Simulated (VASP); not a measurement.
```
EuS
1.0
    0.00000     2.96904     2.96904
    2.96904     0.00000     2.96904
    2.96904     2.96904     0.00000
Eu S
1 1
Direct
  0.00000   0.00000   0.00000
  0.50000   0.50000   0.50000
```

Calculation: vdW-DF2, VASP's PBE PAW potentials (set 64) (plane waves; VASP). Numerical set-up: 520 eV cut-off, 8×8×8 Γ-centred mesh, Gaussian smearing of 0.050 eV, potentials Eu_2 S.

The 4f electrons are frozen in the core of the lanthanide potential, so 4f levels, which can set the real gap, and their magnetism are missing.

### Question
Give the stress tensor in GPa (positive for a compressed cell).

### Answer

```
1.79  0.00  0.00
0.00  1.79  0.00
0.00  0.00  1.79
```
The pressure is its mean diagonal, 1.79 GPa.

The compound is EuS in the rock salt structure. This cell is one point of a volume scan, at 0.97 of the reference volume.
